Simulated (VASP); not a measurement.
# IrOs (P4/mmm) in VASP: notebook, part 2 of 2

VASP 6.6.1. The steps go on from the part before.

**3. Single point, r2SCAN**

This run uses another cell than the first one, of 14.56 Å³/atom.

Contents of POSCAR:

```
IrOs
1.0
    2.8109937013      0.0000000000      0.0000000000
    0.0000000000      2.8109937013      0.0000000000
    0.0000000000      0.0000000000      3.6844096014
Os Ir
1 1
Direct
    0.0000000000      0.0000000000      0.0000000000
    0.5000000000      0.5000000000      0.5000000000
```

Contents of INCAR.step1:

```
SYSTEM = IrOs
ALGO = Normal ; EDIFF = 1E-4
ENCUT = 520 ; GGA = PE
ISMEAR = 0 ; LASPH = .TRUE.
LCHARG = .FALSE. ; LREAL = .FALSE.
LWAVE = .TRUE. ; NBANDS = 16
NELM = 60 ; PREC = Accurate
SIGMA = 0.1
```

Contents of INCAR.step2:

```
SYSTEM = IrOs
ALGO = Normal ; EDIFF = 1E-6
ENCUT = 520 ; ISIF = 2
ISMEAR = 0 ; ISTART = 1
LASPH = .TRUE. ; LCHARG = .FALSE.
LMIXTAU = .TRUE. ; LREAL = .FALSE.
LWAVE = .FALSE. ; METAGGA = R2SCAN
NBANDS = 16 ; NELM = 60
PREC = Accurate ; SIGMA = 0.1
```

Contents of KPOINTS:

```
k-points
0
G
  6 6 6
  0 0 0
```

Potentials or basis: VASP PAW PBE potentials, release 64 (Os, Ir).

Launch:

```console
cat potpaw_PBE.64/Os/POTCAR potpaw_PBE.64/Ir/POTCAR > POTCAR
cp INCAR.step1 INCAR
mpirun -np 1 vasp_std > vasp.out
cp INCAR.step2 INCAR
mpirun -np 1 vasp_std > vasp.out
```

OUTCAR:

```text
SYSTEM = IrOs
   EDIFF = 1E-6
   ENCUT = 520
   ISIF = 2
   ISMEAR = 0
   ISTART = 1
   LASPH = .TRUE.
   LREAL = .FALSE.
   METAGGA = R2SCAN
   NELM = 60
   PREC = Accurate

 ion  position               nearest neighbor table
   1  0.000  0.000  0.000-   2 2.71   2 2.71   2 2.71   2 2.71   2 2.71   2 2.71   2 2.71   2 2.71

   2  0.500  0.500  0.500-   1 2.71   1 2.71   1 2.71   1 2.71   1 2.71   1 2.71   1 2.71   1 2.71

  LATTYP: Found a simple tetragonal cell.
 ALAT       =     2.8109937013
 C/A-ratio  =     1.3107142857

  Lattice vectors:

 A1 = (   2.8109937013,   0.0000000000,   0.0000000000)
 A2 = (   0.0000000000,   2.8109937013,   0.0000000000)
 A3 = (   0.0000000000,   0.0000000000,   3.6844096014)

Analysis of symmetry for initial positions (statically):
=====================================================================
 Subroutine PRICEL returns:
 Original cell was already a primitive cell.

 Routine SETGRP: Setting up the symmetry group for a
 simple tetragonal supercell.

 Subroutine GETGRP returns: Found 16 space group operations
 (whereof 16 operations were pure point group operations)
[... 164 lines left out ...]

 E-fermi :   9.1787     XC(G=0): -15.1311

 val. band max:        9.1779018173   @ k =   0.3333   0.1667   0.1667
 cond. band min:       9.1831828278   @ k =   0.1667   0.0000   0.5000
 fundamental gap:      0.0052810105
 Fermi energy:         9.1786994367

 k-point     1 :       0.0000    0.0000    0.0000
  band No.  band energies     occupation
      1      -1.9677      2.00000
      2       1.4820      2.00000
      3       1.9564      2.00000
      4       5.3929      2.00000
      5       5.3929      2.00000
      6       6.4489      2.00000
[... 433 lines left out ...]
      3       5.1900      2.00000
      4       5.3409      2.00000
      5       5.4826      2.00000
      6       6.1279      2.00000
[... 8 lines left out ...]
     15      24.4973      0.00000
     16      24.5012      0.00000

 [... further k-points ...]

------------------------ aborting loop because EDIFF is reached ----------------------------------------

  FORCE on cell =-STRESS in cart. coord.  units (eV):
  Direction    XX          YY          ZZ          XY          YZ          ZX
  --------------------------------------------------------------------------------------
  -------------------------------------------------------------------------------------
  Total       -3.2751554     -3.2751554      2.1914238      0.0000000      0.0000000      0.0000000
  in kB     -180.2415210   -180.2415210    120.6005551      0.0000000      0.0000000      0.0000000
  external PRESSURE =     -79.9608290 kB  Pullay stress =       0.0000000 kB

 VOLUME and BASIS-vectors are now :
 -----------------------------------------------------------------------------
  energy-cutoff  :      520.00
  volume of cell :       29.11
      direct lattice vectors                 reciprocal lattice vectors
     2.810993701  0.000000000  0.000000000     0.355746084  0.000000000  0.000000000
     0.000000000  2.810993701  0.000000000     0.000000000  0.355746084  0.000000000
     0.000000000  0.000000000  3.684409601     0.000000000  0.000000000  0.271413906

 POSITION                                       TOTAL-FORCE (eV/Angst)
 -----------------------------------------------------------------------------------
      0.00000      0.00000      0.00000         0.000000      0.000000      0.000000
      1.40550      1.40550      1.84220         0.000000      0.000000      0.000000
 -----------------------------------------------------------------------------------
    total drift:                                0.000000      0.000000     -0.000000

  FREE ENERGIE OF THE ION-ELECTRON SYSTEM (eV)
  ---------------------------------------------------
  free  energy   TOTEN  =      -104.9689892220 eV

  energy  without entropy=     -104.9505039608  energy(sigma->0) =     -104.95974659
```

OUTCAR.step1:

```text
SYSTEM = IrOs
   EDIFF = 1E-4
   ENCUT = 520
   GGA = PE
   ISMEAR = 0
   LASPH = .TRUE.
   LREAL = .FALSE.
[... 679 lines left out ...]
      0.00000      0.00000      0.00000         0.000000      0.000000      0.000000
      1.40550      1.40550      1.84220         0.000000      0.000000      0.000000
 -----------------------------------------------------------------------------------
    total drift:                                0.000000      0.000000     -0.000000

  FREE ENERGIE OF THE ION-ELECTRON SYSTEM (eV)
  ---------------------------------------------------
  free  energy   TOTEN  =       -19.7405354220 eV

  energy  without entropy=      -19.7210478114  energy(sigma->0) =      -19.73079162
```

Wall time 27 s (1 thread of Intel Xeon 6975P-C (Granite Rapids), shared host); peak memory 0.16 GiB.

What came out:

| Quantity | Value |
| --- | --- |
| Free energy | -104.9690 eV |
| Pressure | -8.0 GPa |
| Band gap on the k mesh | zero (an odd number of electrons rules out a gap without spin polarisation) |

Stress tensor (GPa, compression positive):
```
-18.02   0.00   0.00
  0.00 -18.02   0.00
  0.00   0.00  12.06
```

Levels at points of the mesh, in eV from the Fermi level:
```
           k point  band 6  band 7  band 8  band 9  band 10  band 11
(0.00, 0.00, 0.00)   -2.73   -1.52   -0.10    1.59     2.30     2.30
(0.50, 0.00, 0.00)   -3.97   -2.70   -1.71   -1.62    -0.45     2.31
(0.50, 0.50, 0.00)    1.05    1.44    1.44    1.73     2.44     2.62
(0.00, 0.00, 0.50)   -2.16   -2.16   -1.62   -1.15    -1.15    -0.75
(0.50, 0.00, 0.50)   -2.70   -0.54   -0.41    0.76     1.70     1.79
(0.50, 0.50, 0.50)   -4.36   -1.62   -0.54    0.96     2.45     7.44
```

Caveat: the k points lie up to 0.37 Å⁻¹ apart, too coarse for converged energies and pressures of a metal; the PAW data sets were made with another functional, which shifts forces and pressure a little; spin-orbit coupling is left out, which moves the levels of the heavy elements.

**4. Relaxation of cell and atoms, r2SCAN**

This run uses another cell than the first one, of 14.56 Å³/atom.

POSCAR is that of step 3.

Contents of INCAR.step1:

```
PREC = Accurate
ENCUT = 600
ISMEAR = 0
SIGMA = 0.1
LREAL = False
LASPH = True
NELM = 100
GGA = PE
ALGO = Normal
EDIFF = 1E-4
LWAVE = True
LCHARG = False
```

Contents of INCAR.step2:

```
PREC = Accurate
ENCUT = 600
EDIFF = 1E-6
ISMEAR = 0
SIGMA = 0.1
LREAL = False
LASPH = True
NELM = 100
ALGO = Normal
ISIF = 3
LWAVE = False
LCHARG = False
METAGGA = R2SCAN
LMIXTAU = True
IBRION = 2
NSW = 90
EDIFFG = -0.04
ISTART = 1
```

Contents of KPOINTS:

```
regular mesh
0
Gamma
  6 6 6
```

Launch:

```console
cat potpaw_PBE.64/Os/POTCAR potpaw_PBE.64/Ir/POTCAR > POTCAR
cp INCAR.step1 INCAR
mpirun -np 1 vasp_std > vasp.out
cp INCAR.step2 INCAR
mpirun -np 1 vasp_std > vasp.out
```

It took 2.2 min on 1 thread of Intel Xeon 6975P-C (Granite Rapids), shared host; peak memory 0.17 GiB.

Results (log left out):

```
Free energy                           : -105.1333 eV
Relaxed volume                        : 14.21 Å³/atom
Relaxed cell                          : a = 2.717 Å, b = 2.717 Å, c = 3.851 Å, α = 90.00°, β = 90.00°, γ = 90.00°
Space group after relaxing (to 0.1 Å) : P4/mmm (No. 123)
Energy gained by relaxing             : 82.2 meV/atom
Ionic steps                           : 7
Pressure after relaxing               : 0.0 GPa
Band gap on the k mesh                : zero (an odd number of electrons rules out a gap without spin polarisation)
```

Step by step:
| step | energy change (eV) | largest force (eV/Å) | pressure (GPa) | volume (Å³) |
| --- | --- | --- | --- | --- |
| 1 | 0.0000 | 0.0000 | -7.92 | 29.11 |
| 2 | 0.2343 | 0.0000 | 45.12 | 26.03 |
| 3 | -0.1344 | 0.0000 | 7.49 | 27.93 |
| 4 | -0.1349 | 0.0000 | 8.56 | 27.86 |
| 5 | -0.0361 | 0.0000 | -14.73 | 29.65 |
| 6 | -0.1643 | 0.0000 | -0.26 | 28.44 |
| 7 | -0.1643 | 0.0000 | 0.01 | 28.42 |

Final structure:
```yaml
crystal:
  lattice:
    - [2.71685, 0.00000, 0.00000]
    - [0.00000, 2.71685, 0.00000]
    - [0.00000, 0.00000, 3.85074]
  atoms:
    - { symbol: Os, position: [0.00000, 0.00000, 0.00000] }
    - { symbol: Ir, position: [0.50000, 0.50000, 0.50000] }
```

Levels at points of the mesh, in eV from the Fermi level:
```csv
k point,band 5,band 6,band 7,band 8,band 9,band 10,band 11,band 12
"(0.00, 0.00, 0.00)",-3.64,-3.61,-0.86,-0.76,1.68,1.95,2.32,2.32
"(0.50, 0.00, 0.00)",-4.61,-4.17,-2.54,-1.67,-1.40,-0.29,3.07,4.30
"(0.50, 0.50, 0.00)",1.17,1.59,1.84,2.00,2.00,2.27,2.27,2.99
"(0.00, 0.00, 0.50)",-3.19,-2.46,-1.91,-1.91,-0.93,-0.93,-0.29,0.94
"(0.50, 0.00, 0.50)",-3.73,-3.53,-0.59,-0.52,1.21,1.47,1.81,1.98
"(0.50, 0.50, 0.50)",-4.51,-4.51,-1.94,-0.95,1.60,3.00,8.62,9.83
```

Caveat: the k points lie up to 0.39 Å⁻¹ apart in the final cell, too coarse for converged energies and pressures of a metal; the PAW data sets were made with another functional, which shifts forces and pressure a little; spin-orbit coupling is left out, which moves the levels of the heavy elements.

**5. Summary**

| task | cell | cutoff (eV) | gap on the mesh (eV) | pressure (GPa) |
| --- | --- | --- | --- | --- |
| single point | a = 2.713, b = 2.713, c = 3.846 Å, 2 atoms | 520 | none | 1.7 |
| single point | a = 2.811, b = 2.811, c = 3.684 Å, 2 atoms | 520 | none | -8.0 |
| relaxation of cell and atoms | relaxed from a = 2.811, b = 2.811, c = 3.684 Å, 2 atoms | 600 | none | 0.0 |

Alike in all rows: level r2SCAN; potentials or basis VASP PAW PBE potentials, release 64 (Os, Ir); no spin polarisation; k mesh 6 × 6 × 6; smearing gaussian 0.1 eV.

Caveats: all runs use coarse meshes; the PAW data sets were made with another functional, which shifts forces and pressure a little; spin-orbit coupling is left out, which moves the levels of the heavy elements.

Absolute energies hang on the potentials; compare differences alone.
